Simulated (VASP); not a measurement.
# NiTeS in VASP: notebook

Runs on NiTeS. Level: PBE+D3(BJ). Tasks: single point.

Everything below comes from runs of VASP 6.6.1. Logs are shortened: lines on timing, memory, paths and dates and some standing lists are left out, and cuts for length are marked.

## Step 1: The structure

The cell holds a slab with vacuum, 3 atoms: a = 3.464 Å, b = 3.464 Å, c = 32.000 Å, α = 90.00°, β = 90.00°, γ = 120.00°.

The cell was built by a generator and needn't be a form met in nature.

## Step 2: Single point, PBE+D3(BJ) (the clean substrate in the cell of the map)

The input, INCAR:

```
SYSTEM = NiTeS
  PREC = Accurate
  ENCUT = 520
  EDIFF = 1E-6
  ISMEAR = 0
  SIGMA = 0.1
  LREAL = .FALSE.
  LASPH = .TRUE.
  NELM = 100
  ALGO = Normal
  ISIF = 2
  LWAVE = .FALSE.
  LCHARG = .FALSE.
  LDIPOL = .TRUE.
  IDIPOL = 3
  DIPOL = 0.5 0.5 0.298
  GGA = PE
  IVDW = 12
  NBANDS = 18
```

The input, KPOINTS:

```
regular mesh
0
G
  9 9 1
  0 0 0
```

The input, POSCAR:

```
NiTeS
1.0
    3.4642021549      0.0000000000      0.0000000000
   -1.7321010775      3.0000870700      0.0000000000
    0.0000000000      0.0000000000     18.1709593839
Ni S Te
1 1 1
Direct
    0.0000000000      0.0000000000      0.3069561005
    0.3333333333      0.6666666667      0.3671220238
    0.6666666667      0.3333333333      0.2201314700
```

Potentials or basis: VASP PAW PBE potentials, release 64 (Ni, S, Te).

Run with:

```sh
$ cat potpaw_PBE.64/Ni/POTCAR potpaw_PBE.64/S/POTCAR potpaw_PBE.64/Te/POTCAR > POTCAR
$ mpirun -np 1 vasp_std > vasp.out
```

OUTCAR:

```text
SYSTEM = NiTeS
   PREC = Accurate
   ENCUT = 520
   EDIFF = 1E-6
   ISMEAR = 0
   LREAL = .FALSE.
   LASPH = .TRUE.
   NELM = 100
   ISIF = 2
   GGA = PE
   IVDW = 12
 IVDW          = 12

 ion  position               nearest neighbor table
   1  0.000  0.000  0.307-   2 2.28   2 2.28   2 2.28   3 2.55   3 2.55   3 2.55
   2  0.333  0.667  0.367-   1 2.28   1 2.28   1 2.28
   3  0.667  0.333  0.220-   1 2.55   1 2.55   1 2.55

  LATTYP: Found a hexagonal cell.
 ALAT       =     3.4642021549
 C/A-ratio  =     5.2453519083

  Lattice vectors:

 A1 = (   3.4642021549,   0.0000000000,   0.0000000000)
 A2 = (  -1.7321010775,   3.0000870700,   0.0000000000)
 A3 = (   0.0000000000,   0.0000000000,  18.1709593839)

Analysis of symmetry for initial positions (statically):
=====================================================================
 Subroutine PRICEL returns:
 Original cell was already a primitive cell.

 Routine SETGRP: Setting up the symmetry group for a
 hexagonal supercell.

 Subroutine GETGRP returns: Found  6 space group operations
 (whereof  6 operations were pure point group operations)
 out of a pool of 24 trial point group operations.

The static configuration has the point symmetry C_3v.

Analysis of symmetry for dynamics (positions and initial velocities):
=====================================================================
 Subroutine PRICEL returns:
 Original cell was already a primitive cell.

 Routine SETGRP: Setting up the symmetry group for a
 hexagonal supercell.

 Subroutine GETGRP returns: Found  6 space group operations
 (whereof  6 operations were pure point group operations)
 out of a pool of 24 trial point group operations.

The dynamic configuration has the point symmetry C_3v.

 Subroutine INISYM returns: Found  6 space group operations
 (whereof  6 operations are pure point group operations),
 and found     1 'primitive' translations

----------------------------------------------------------------------------------------

                                     Primitive cell

  volume of cell :     188.8491

  direct lattice vectors                    reciprocal lattice vectors
     3.464202155  0.000000000  0.000000000     0.288666757  0.166661830  0.000000000
    -1.732101078  3.000087070  0.000000000     0.000000000  0.333323659  0.000000000
     0.000000000  0.000000000 18.170959384     0.000000000  0.000000000  0.055032867

  length of vectors
     3.464202155  3.464202155 18.170959384     0.333323659  0.333323659  0.055032867

  position of ions in fractional coordinates (direct lattice)
     0.000000000  0.000000000  0.306956101
     0.333333333  0.666666667  0.367122024
     0.666666667  0.333333333  0.220131470

  ion indices of the primitive-cell ions
   primitive index   ion index
                 1           1
                 2           2
                 3           3

----------------------------------------------------------------------------------------

 KPOINTS: regular mesh

Automatic generation of k-mesh.
 Grid dimensions read from file:
 generate k-points for:    9    9    1

 Generating k-lattice:

  Cartesian coordinates                     Fractional coordinates (reciprocal lattice)
     0.032074084  0.018517981  0.000000000     0.111111111 -0.000000000  0.000000000
     0.000000000  0.037035962  0.000000000     0.000000000  0.111111111  0.000000000
     0.000000000  0.000000000  0.055032867     0.000000000  0.000000000  1.000000000

  Length of vectors
     0.037035962  0.037035962  0.055032867

  Shift w.r.t. Gamma in fractional coordinates (k-lattice)
     0.000000000  0.000000000  0.000000000

 Subroutine IBZKPT returns following result:
 ===========================================

 Found     12 irreducible k-points:

 Following reciprocal coordinates:
            Coordinates               Weight
  0.000000  0.000000  0.000000      1.000000
  0.111111  0.000000  0.000000      6.000000
  0.222222  0.000000  0.000000      6.000000
  0.333333  0.000000  0.000000      6.000000
  0.444444  0.000000  0.000000      6.000000
  0.111111  0.111111  0.000000      6.000000
  0.222222  0.111111  0.000000     12.000000
  0.333333  0.111111  0.000000     12.000000
  0.444444  0.111111  0.000000      6.000000
  0.222222  0.222222  0.000000      6.000000
  0.333333  0.222222  0.000000     12.000000
  0.333333  0.333333  0.000000      2.000000
   k-points           NKPTS =     12   k-points in BZ     NKDIM =     12   number of bands    NBANDS=     18
   number of dos      NEDOS =    301   number of ions     NIONS =      3
   total plane-waves  NPLWV = 109760
   dimension x,y,z NGX =    28 NGY =   28 NGZ =  140
   dimension x,y,z NGXF=    56 NGYF=   56 NGZF=  280
   ions per type =               1   1   1
   NGX,Y,Z   is equivalent  to a cutoff of  13.44, 13.44, 12.81 a.u.
   NGXF,Y,Z  is equivalent  to a cutoff of  26.87, 26.87, 25.62 a.u.
 SYSTEM =  NiTeS
   PREC   = accura    normal or accurate (medium, high low for compatibility)
   ISTART =      0    job   : 0-new  1-cont  2-samecut
   ICHARG =      2    charge: 1-file 2-atom 10-const
   ISPIN  =      1    spin polarized calculation?
   LNONCOLLINEAR =      F non collinear calculations
   LSORBIT =      F    spin-orbit coupling
   LASPH  =      T    aspherical Exc in radial PAW
   ENCUT  =  520.0 eV  38.22 Ry    6.18 a.u.   6.44  6.44 33.79*2*pi/ulx,y,z
   NELM   =    100;   NELMIN=  2; NELMDL= -5     # of ELM steps
   EDIFF  = 0.1E-05   stopping-criterion for ELM
   LREAL  =      F    real-space projection
   EDIFFG = 0.1E-04   stopping-criterion for IOM
   NSW    =      0    number of steps for IOM
   IBRION =     -1    ionic relax: 0-MD 1-quasi-New 2-CG
   NFREE  =      0    steps in history (QN), initial steepest desc. (CG)
   ISIF   =      2    stress and relaxation
   ISYM   =      2    0-nonsym 1-usesym 2-fastsym
   POTIM  = 0.5000    time-step for ionic-motion
   TEBEG  =    0.0;   TEEND  =   0.0 temperature during run
   PSTRESS=    0.0 pullay stress
   NELECT =      22.0000    total number of electrons
   NUPDOWN=      -1.0000    fix difference up-down
   EMIN   =  10.00;   EMAX   =-10.00  energy-range for DOS
   EFERMI =   0.00;   METHOD = LEGACY
   ISMEAR =     0;   SIGMA  =   0.10  broadening in eV -4-tet -1-fermi 0-gaus
   EFERMI_NEDOS =   21; number of points for ismear=-14 and -15
   IALGO  =     38    algorithm
   IMIX   =      4    mixing-type and parameters
     AMIX     =   0.40;   BMIX     =  1.00
     AMIX_MAG =   1.60;   BMIX_MAG =  1.00
  volume/ion in A,a.u.               =      62.95       424.81
  Fermi-wavevector in a.u.,A,eV,Ry     =   0.799547  1.510925  8.697873  0.639276
  Thomas-Fermi vector in A             =   1.906672
   LORBIT       =      0    0 simple, 1 ext, 2 COOP (PROOUT), +10 PAW based schemes
   GGA     = PE    functional components
   LHFCALC =     F    Hartree Fock is set to
   AEXX    =    0.0000 exact exchange contribution
   IVDW    =    12    specifies the selected vdW correction
   LEPSILON=     F    determine dielectric tensor
   LRPA    =     F    only Hartree local field effects (RPA)
 non-spin polarized calculation
 Gauss-broadening in eV      SIGMA  =   0.10
  energy-cutoff  :      520.00
  volume of cell :      188.85
 maximum number of plane-waves:      5127
 NGX is ok and might be reduce to    28
   NGX = 13   NGY = 13   NGZ = 67

 dipolmoment           0.000000      0.000000     -0.000009 electrons x Angstroem

 number of electron      22.0000010 magnetization

 dipolmoment           0.000000      0.000000      0.083880 electrons x Angstroem

 Free energy of the ion-electron system (eV)
  ---------------------------------------------------
  ext. energy  EPLUGINS =         0.00000000
  ---------------------------------------------------
  free energy    TOTEN  =       -13.11071267 eV

  energy without entropy =      -13.09550010  energy(sigma->0) =      -13.10310639

 E-fermi :  -1.2959     XC(G=0):  -3.9076

 val. band max:       -1.3293611452   @ k =   0.3333   0.2222   0.0000
 cond. band min:      -1.2832256490   @ k =   0.1111   0.0000   0.0000
 fundamental gap:      0.0461354962
 Fermi energy:        -1.2958737052

 k-point     1 :       0.0000    0.0000    0.0000
  band No.  band energies     occupation
      1     -15.4461      2.00000
      2     -13.5951      2.00000
      3      -6.4312      2.00000
      4      -5.1658      2.00000
      5      -5.1658      2.00000
      6      -3.6286      2.00000
[... 10 lines left out ...]
     17       4.6007      0.00000
     18       5.8935      0.00000

 k-point     2 :       0.1111    0.0000    0.0000
  band No.  band energies     occupation
      1     -15.2900      2.00000
      2     -13.4908      2.00000
      3      -6.3070      2.00000
      4      -5.3395      2.00000
      5      -5.1252      2.00000
      6      -3.7414      2.00000
[... 10 lines left out ...]
     17       5.0598      0.00000
     18       5.8446      0.00000

 k-point     3 :       0.2222    0.0000    0.0000
  band No.  band energies     occupation
      1     -14.8530      2.00000
      2     -13.2000      2.00000
      3      -6.0916      2.00000
      4      -5.6067      2.00000
      5      -5.0283      2.00000
      6      -4.4053      2.00000
[... 10 lines left out ...]
     17       4.9482      0.00000
     18       5.9195      0.00000

 k-point     4 :       0.3333    0.0000    0.0000
  band No.  band energies     occupation
      1     -14.2573      2.00000
      2     -12.7945      2.00000
      3      -6.5575      2.00000
      4      -5.8664      2.00000
      5      -4.9666      2.00000
      6      -4.9465      2.00000
[... 123 lines left out ...]
      4      -6.2015      2.00000
      5      -5.1623      2.00000
      6      -5.0746      2.00000
[... 10 lines left out ...]
     17       6.4941      0.00000
     18       6.8385      0.00000

 k-point    11 :       0.3333    0.2222    0.0000
  band No.  band energies     occupation
      1     -13.6452      2.00000
      2     -12.1979      2.00000
      3      -7.0275      2.00000
      4      -6.1353      2.00000
      5      -5.5414      2.00000
      6      -4.9228      2.00000
[... 10 lines left out ...]
     17       6.7554      0.00000
     18       7.0575      0.00000

 k-point    12 :       0.3333    0.3333    0.0000
  band No.  band energies     occupation
      1     -13.5438      2.00000
      2     -12.0297      2.00000
      3      -6.7797      2.00000
      4      -6.3925      2.00000
      5      -5.9898      2.00000
      6      -4.7172      2.00000
[... 10 lines left out ...]
     17       7.3716      0.00000
     18       7.9990      0.00000

------------------------ aborting loop because EDIFF is reached ----------------------------------------

 vacuum level on the upper side and lower side of the slab       (xc-potential included)         0.542        -0.860

 Edisp (eV)   -0.86535

 E8    (eV) :    -0.3889

  FORCE on cell =-STRESS in cart. coord.  units (eV):
  Direction    XX          YY          ZZ          XY          YZ          ZX
  --------------------------------------------------------------------------------------
  -------------------------------------------------------------------------------------
  Total      -0.07464    -0.07464     0.00787     0.00000     0.00000     0.00000
  in kB      -0.63321    -0.63321     0.06677     0.00000     0.00000     0.00000
  external pressure =       -0.40 kB  Pullay stress =        0.00 kB

 VOLUME and BASIS-vectors are now :
 -----------------------------------------------------------------------------
  energy-cutoff  :      520.00
  volume of cell :      188.85
      direct lattice vectors                 reciprocal lattice vectors
     3.464202155  0.000000000  0.000000000     0.288666757  0.166661830  0.000000000
    -1.732101078  3.000087070  0.000000000     0.000000000  0.333323659  0.000000000
     0.000000000  0.000000000 18.170959384     0.000000000  0.000000000  0.055032867

 POSITION                                       TOTAL-FORCE (eV/Angst)
 -----------------------------------------------------------------------------------
      0.00000      0.00000      5.57769         0.000000     -0.000000      0.101078
     -0.00000      2.00006      6.67096        -0.000000      0.000000     -0.051230
      1.73210      1.00003      4.00000        -0.000000      0.000000     -0.049849
 -----------------------------------------------------------------------------------
    total drift:                                0.000000     -0.000000      0.000009

  FREE ENERGIE OF THE ION-ELECTRON SYSTEM (eV)
  ---------------------------------------------------
  free  energy   TOTEN  =       -13.9760661116 eV

  energy  without entropy=      -13.9608535400  energy(sigma->0) =      -13.96845983

 vacuum level on the upper side and lower side of the slab         4.402         2.957
```

Wall time 48 s (1 thread of Intel Xeon 6975P-C (Granite Rapids), shared host); peak memory 0.34 GiB.

What came out:

* Free energy: -13.9761 eV
* Largest force: 0.101 eV/Å
* Band gap on the k mesh: none (metal or under the smearing width)
* Dispersion energy per atom: -0.288 eV

Forces in eV/Å, atoms in the order of the input:
```
Ni   0.000  0.000  0.101
S    0.000  0.000 -0.051
Te   0.000  0.000 -0.050
```

Caveat: the run has no spin polarisation.

## Step 3: Single point, PBE+D3(BJ)

The input, INCAR:

```
SYSTEM = NiTeS
  ALGO = Fast
  DIPOL = 0.5 0.5 0.500
  EDIFF = 1E-6
  ENCUT = 520
  GGA = PE
  IDIPOL = 3
  ISIF = 2
  ISMEAR = 0
  IVDW = 12
  LASPH = .TRUE.
  LCHARG = .TRUE.
  LDIPOL = .TRUE.
  LELF = .TRUE.
  LREAL = .FALSE.
  LVACPOTAV = .TRUE.
  LVHAR = .TRUE.
  LWAVE = .FALSE.
  NBANDS = 18
  NELM = 60
  PREC = Accurate
  SIGMA = 0.1
```

The input, KPOINTS:

```
k-points
0
G
  15 15 1
  0 0 0
```

The input, POSCAR:

```
NiTeS
1.0
    3.4642021549      0.0000000000      0.0000000000
   -1.7321010775      3.0000870700      0.0000000000
    0.0000000000      0.0000000000     32.0000000000
Ni S Te
1 1 1
Direct
    0.0000000000      0.0000000000      0.5050459821
    0.3333333333      0.6666666667      0.5392107493
    0.6666666667      0.3333333333      0.4557432686
```

Potentials or basis: VASP PAW PBE potentials, release 64 (Ni, S, Te).

Run with:

```sh
$ cat potpaw_PBE.64/Ni/POTCAR potpaw_PBE.64/S/POTCAR potpaw_PBE.64/Te/POTCAR > POTCAR
$ mpirun -np 1 vasp_std > vasp.out
```

Wall time 2.9 min (1 thread of Intel Xeon 6975P-C (Granite Rapids), shared host); peak memory 0.57 GiB.

It converged, with:

* Free energy: -13.9739 eV
* Largest force: 0.020 eV/Å
* Band gap on the k mesh: none (metal or under the smearing width)
* Dispersion energy per atom: -0.288 eV
* Work function of the upper face: 5.84 eV
* Work function of the lower face: 4.34 eV

Forces in eV/Å, atoms in the order of the input:
```
Ni   0.000  0.000  0.020
S    0.000  0.000 -0.019
Te   0.000  0.000 -0.001
```

Levels at points of the mesh, in eV from the Fermi level:
```
           k point  band 9  band 10  band 11  band 12  band 13  band 14
(0.00, 0.00, 0.00)   -0.58     0.52     0.52     2.36     2.36     3.70
```

Caveat: the run has no spin polarisation. Spin polarisation is off, so any magnetic state and its effect on volume and gap are missing.

[end of part 1 of 2]
